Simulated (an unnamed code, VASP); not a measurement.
## Two plane-wave programs on SiSeS

```
CELL_PARAMETERS angstrom
3.30100 0.00000 0.00000
-1.65050 2.85875 0.00000
0.00000 0.00000 32.00000
ATOMIC_POSITIONS crystal
Si 0.00000 0.00000 0.50223
S 0.33333 0.66667 0.54672
Se 0.33333 0.66667 0.45106
```

The cell was built by a generator and needn't be a form met in nature.

Alike in both runs: functional PBE; dispersion D3(BJ); k mesh 15 × 15 × 1; occupations gaussian, width 0.1 eV; no spin polarisation.

The unnamed code relaxed the structure, and its values are those at the end. VASP's run is a single point on that final structure, the one shown.

```csv
,VASP,unnamed code
version,VASP 6.6.1,unnamed code
potentials or method,"VASP PAW PBE potentials, release 64 (Si, S, Se)","scalar-relativistic, plane waves, PAW"
plane-wave cutoff (eV),520,420
valence electrons in the cell,16,26
```

The unnamed code gave:

| Quantity | Value |
| --- | --- |
| gap on the k mesh at the Fermi level (eV) | none |
| rms of the force components (eV/Å) | 0.000 |
| work function, face that differs most (eV) | 5.29 |

**Question.** What did VASP give for the same quantities?

**Answer.** gap on the k mesh at the Fermi level (eV): none; rms of the force components (eV/Å): 0.017; work function, face that differs most (eV): 5.26.

A gap of «none» marks a metal or a gap that the smearing closes. With one functional, cell and mesh, what is left measures potentials, basis and numerics. The two sets of potentials don't hold the same shells in valence.
